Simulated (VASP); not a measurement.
Calculation: PBEsol GGA, VASP's PBE PAW potentials (set 64) (plane waves; VASP).

VASP input:

**INCAR**
```
SYSTEM = MnN
PREC = Accurate
ENCUT = 600
EDIFF = 1E-7
NELM = 100
ALGO = Normal
LREAL = .FALSE.
LASPH = .TRUE.
ISMEAR = 1
SIGMA = 0.1
GGA = PS
LMAXMIX = 4
ISPIN = 2
MAGMOM = 2.5 0.0
LORBIT = 10
LWAVE = .FALSE.
LCHARG = .FALSE.
ISIF = 2
```

File KPOINTS:
```
Automatic mesh
0
Gamma
14 14 14
0 0 0
```

POSCAR:
```
MnN
2.8678550
  0.4983404571   0.2877170680   0.8178481616
 -0.4983404571   0.2877170680   0.8178481616
  0.0000000000  -0.5754338308   0.8178481715
Mn N
1 1
Direct
  0.7500222945   0.7500222945   0.7500222944
  0.2499777055   0.2499777055   0.2499777056
```

POTCAR, in this order: Mn_pv N (PBE.64 set). Program: vasp_std.

The run wrote:

File OSZICAR:
```
       N       E                     dE             d eps       ncg     rms          rms(c)
DAV:   1     0.148092865214E+03    0.14809E+03   -0.11696E+04 16144   0.181E+03
DAV:   2    -0.161963006771E+02   -0.16429E+03   -0.15599E+03 16806   0.421E+02
DAV:   3    -0.230924246666E+02   -0.68961E+01   -0.68193E+01 18774   0.959E+01
DAV:   4    -0.231561026026E+02   -0.63678E-01   -0.63640E-01 19242   0.973E+00
DAV:   5    -0.231566515862E+02   -0.54898E-03   -0.54895E-03 18786   0.896E-01    0.245E+01
DAV:   6    -0.210827736115E+02    0.20739E+01   -0.25055E+01 18576   0.828E+01    0.178E+01
DAV:   7    -0.190792244791E+02    0.20035E+01   -0.99691E+00 17746   0.529E+01    0.928E+00
DAV:   8    -0.189580954109E+02    0.12113E+00   -0.60744E-01 18180   0.117E+01    0.433E+00
DAV:   9    -0.189613812438E+02   -0.32858E-02   -0.12143E-01 21410   0.530E+00    0.158E+00
DAV:  10    -0.189514817652E+02    0.98995E-02   -0.28995E-02 17862   0.284E+00    0.733E-01
DAV:  11    -0.189497965009E+02    0.16853E-02   -0.81696E-03 22504   0.140E+00    0.205E-01
DAV:  12    -0.189498882017E+02   -0.91701E-04   -0.10532E-03 19714   0.374E-01    0.768E-02
DAV:  13    -0.189498862579E+02    0.19438E-05   -0.46318E-05 19806   0.782E-02    0.433E-02
DAV:  14    -0.189498865864E+02   -0.32848E-06   -0.10536E-05 19230   0.349E-02    0.108E-02
DAV:  15    -0.189498868364E+02   -0.25002E-06   -0.56053E-07 17886   0.114E-02    0.556E-03
DAV:  16    -0.189498868566E+02   -0.20259E-07   -0.28523E-07 14860   0.851E-03
   1 F= -.18949887E+02 E0= -.18950159E+02  d E =0.814939E-03  mag=     2.6256
```

File OUTCAR:
```
------------------------ aborting loop because EDIFF is reached ----------------------------------------
  FORCE on cell =-STRESS in cart. coord.  units (eV):
  Direction    XX          YY          ZZ          XY          YZ          ZX
  --------------------------------------------------------------------------------------
  Total       -0.1207164     -0.1207164     -0.2739399      0.0000000     -0.0000000     -0.0000000
  in kB      -11.6543945    -11.6543920    -26.4471465      0.0000000     -0.0000032     -0.0000000
  external PRESSURE =     -16.5853110 kB  Pullay stress =       0.0000000 kB
  volume of cell :       16.60
      direct lattice vectors                 reciprocal lattice vectors
     1.429168172  0.825130832  2.345469940     0.349853859  0.201988243  0.142117905
    -1.429168172  0.825130832  2.345469940    -0.349853859  0.201988243  0.142117905
     0.000000000 -1.650260789  2.345469968     0.000000000 -0.403976481  0.142117980
 POSITION                                       TOTAL-FORCE (eV/Angst)
 -----------------------------------------------------------------------------------
      0.00000      0.00000      5.27746         0.000000     -0.000000     -0.001605
      0.00000      0.00000      1.75895         0.000000      0.000000      0.001605
 -----------------------------------------------------------------------------------
    total drift:                                0.000000     -0.000000      0.000004
  FREE ENERGIE OF THE ION-ELECTRON SYSTEM (eV)
  ---------------------------------------------------
  free  energy   TOTEN  =       -18.9498868566 eV

  energy  without entropy=      -18.9507017960  energy(sigma->0) =      -18.95015850

 total charge

# of ion       s       p       d       tot
------------------------------------------
    1        0.313   6.383   5.148  11.843
    2        1.229   2.475   0.000   3.704
--------------------------------------------------
tot          1.542   8.857   5.148  15.547

 magnetization (x)

# of ion       s       p       d       tot
------------------------------------------
    1        0.024   0.018   2.488   2.530
    2        0.003   0.039   0.000   0.043
--------------------------------------------------
tot          0.027   0.057   2.488   2.573
```
(Selected blocks of OUTCAR.)

The moments were started parallel, and other spin orders were not tried in this run.

The structure was generated: MnN was put into the alpha-GeTe type (R3m), which need not be its known phase. This cell was strained or had an atom moved on purpose.
